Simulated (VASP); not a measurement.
Computed with PBEsol GGA, VASP's PBE PAW potentials (set 64) (plane waves; VASP).

The input files of a VASP run:

### POSCAR
```
Ti2Ag
1.0
 -1.5031490000   1.5031490000   6.0343380000
  1.5031490000  -1.5031490000   6.0343380000
  1.5031490000   1.5031490000  -6.0343380000
Ti Ag
2 1
Cartesian
 -0.0000000000   0.0000000000   3.9644393792
  0.0000000000  -0.0000000000   8.1042366208
  0.0000000000   0.0000000000   0.0000000000
```

File KPOINTS:
```
kpoints
0
Gamma
  11 11 11
```

INCAR:
```
LWAVE = .FALSE.
LREAL = .FALSE.   # projection in real space or not
SIGMA = 0.272
NELM = 100
PREC = Accurate
SYSTEM = Ti2Ag
GGA = PS   # PBEsol
LASPH = .TRUE.   # aspherical one-centre terms
LCHARG = .FALSE.
ALGO = Normal   # blocked Davidson
ENCUT = 300
ISMEAR = 0
ISIF = 2
LMAXMIX = 4
EDIFF = 1E-6   # SCF stop (eV)
```

POTCAR, in this order: Ti_sv Ag (PBE.64 set). Program: vasp_std.

Output of the run:

### OSZICAR
```
       N       E                     dE             d eps       ncg     rms          rms(c)
DAV:   1     0.301137190704E+03    0.30114E+03   -0.13380E+04  5529   0.135E+03
DAV:   2     0.131916998000E+02   -0.28795E+03   -0.28275E+03  5452   0.435E+02
DAV:   3    -0.214627539534E+02   -0.34654E+02   -0.34101E+02 10176   0.126E+02
DAV:   4    -0.235107733015E+02   -0.20480E+01   -0.20418E+01  6599   0.283E+01
DAV:   5    -0.236194564618E+02   -0.10868E+00   -0.10864E+00  8170   0.541E+00    0.132E+01
DAV:   6    -0.202333147568E+02    0.33861E+01   -0.13334E+01  6373   0.373E+01    0.458E+00
DAV:   7    -0.201334700753E+02    0.99845E-01   -0.12836E+00  7893   0.895E+00    0.229E+00
DAV:   8    -0.201137803009E+02    0.19690E-01   -0.23486E-01  7213   0.431E+00    0.160E+00
DAV:   9    -0.201044554947E+02    0.93248E-02   -0.34056E-02  7686   0.187E+00    0.225E-01
DAV:  10    -0.201043607526E+02    0.94742E-04   -0.86549E-03  7278   0.620E-01    0.108E-01
DAV:  11    -0.201043117237E+02    0.49029E-04   -0.78263E-04  7171   0.252E-01    0.411E-02
DAV:  12    -0.201043129343E+02   -0.12107E-05   -0.34429E-05  9209   0.635E-02    0.180E-02
DAV:  13    -0.201043068804E+02    0.60539E-05   -0.20621E-05  7028   0.357E-02    0.371E-03
DAV:  14    -0.201043069399E+02   -0.59509E-07   -0.18119E-06  4544   0.118E-02
   1 F= -.20104307E+02 E0= -.20061937E+02  d E =-.847402E-01
```

### OUTCAR
```
------------------------ aborting loop because EDIFF is reached ----------------------------------------
  FORCE on cell =-STRESS in cart. coord.  units (eV):
  Direction    XX          YY          ZZ          XY          YZ          ZX
  --------------------------------------------------------------------------------------
  Total       -3.3420673     -3.3420673     -3.0534124      0.0000000      0.0000000      0.0000000
  in kB      -98.1820487    -98.1820487    -89.7020480      0.0000000      0.0000000      0.0000000
  external PRESSURE =     -95.3553818 kB  Pullay stress =       0.0000000 kB
  volume of cell :       54.54
      direct lattice vectors                 reciprocal lattice vectors
    -1.503149000  1.503149000  6.034338000     0.000000000  0.332635022  0.082859131
     1.503149000 -1.503149000  6.034338000     0.332635022  0.000000000  0.082859131
     1.503149000  1.503149000 -6.034338000     0.332635022  0.332635022  0.000000000
 POSITION                                       TOTAL-FORCE (eV/Angst)
 -----------------------------------------------------------------------------------
      0.00000      0.00000      3.96444        -0.000000     -0.000000     -0.079095
      0.00000      0.00000      8.10424         0.000000      0.000000      0.079095
      0.00000      0.00000      0.00000         0.000000      0.000000     -0.000000
 -----------------------------------------------------------------------------------
    total drift:                                0.000000      0.000000     -0.000000
  FREE ENERGIE OF THE ION-ELECTRON SYSTEM (eV)
  ---------------------------------------------------
  free  energy   TOTEN  =       -20.1043069399 eV

  energy  without entropy=      -20.0195667804  energy(sigma->0) =      -20.06193686
```
(Selected blocks of OUTCAR.)

OUTCAR:
```
 val. band max:        7.7906371504   @ k =  -0.0909  -0.4545   0.0909

 cond. band min:       7.8017297796   @ k =  -0.1818  -0.4545   0.1818


 Fermi energy:         7.7916102838

 k-point     1 :       0.0000    0.0000    0.0000
  band No.  band energies     occupation
      1     -49.0395      2.00000
      2     -48.9364      2.00000
      3     -25.5161      2.00000
      4     -25.2929      2.00000
      5     -25.2929      2.00000
      6     -25.1950      2.00000
      7     -25.1290      2.00000
      8     -25.1290      2.00000
      9       0.9955      2.00000
     10       2.0688      2.00000
     11       2.2625      2.00000
     12       3.4002      2.00000
     13       3.4002      2.00000
     14       3.8739      2.00000
     15       4.8237      2.00000
     16       6.2454      2.00000
     17       6.3654      2.00000
     18       8.1261      0.08203
     19       8.5345      0.00011
     20       8.9072      0.00000
     21       8.9072      0.00000

 k-point     2 :       0.0909    0.0000    0.0000
  band No.  band energies     occupation
      1     -49.0352      2.00000
      2     -48.9363      2.00000
      3     -25.5130      2.00000
      4     -25.3272      2.00000
      5     -25.2880      2.00000
      6     -25.1830      2.00000
      7     -25.1479      2.00000
      8     -25.1307      2.00000
      9       1.1636      2.00000
     10       2.1243      2.00000
     11       2.3366      2.00000
     12       3.2726      2.00000
     13       3.4086      2.00000
     14       3.8188      2.00000
     15       4.9427      2.00000
     16       6.2705      2.00000
     17       6.4401      2.00000
     18       8.1603      0.05522
     19       8.3062      0.00746
     20       8.8811      0.00000
     21       9.2632      0.00000

 k-point     3 :       0.1818    0.0000    0.0000
  band No.  band energies     occupation
      1     -49.0232      2.00000
      2     -48.9365      2.00000
      3     -25.5086      2.00000
...
```

At this cut-off the stress carries a Pulay error, which pulls relaxed volumes low.

The structure comes from a computed database's Ti2Ag entry (I4/mmm); how it stands against other phases isn't given here. The cell was scaled in size and not relaxed at this level, so the pressure isn't that of an equilibrium cell, nor is it all Pulay error. The electron count is odd and the run is not spin-polarised, which forces a metal.
